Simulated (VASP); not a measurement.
InN (zinc blende): the lattice constant a from VASP (plane waves, PAW) at several levels of theory. Static lattice.

```
level   lattice constant a (Å)
------  ----------------------
SCAN                     5.000
r2SCAN                   5.006
```

The cell of the SCAN run:

Space group F-43m (No. 216); a = 5.000 Å, b = 5.000 Å, c = 5.000 Å, α = 90.00°, β = 90.00°, γ = 90.00°

```
atom  site  symmetry       x       y       z
----  ----  --------  ------  ------  ------
In      4a      -43m  0.0000  0.0000  0.0000
N       4d      -43m  0.7500  0.7500  0.7500
```
(The calculation used a cell of 2 atoms; values per cell refer to that cell.)

Only levels that ran to the end are used. Left out are those held back, those with too coarse a band path, GW runs whose mesh misses a band edge, hybrids' fits of cells that aren't cubic and levels without matching references; a question may draw on a part of the rest.

The compound is InN in the zinc blende structure, a metastable form; wurtzite is the usual one.
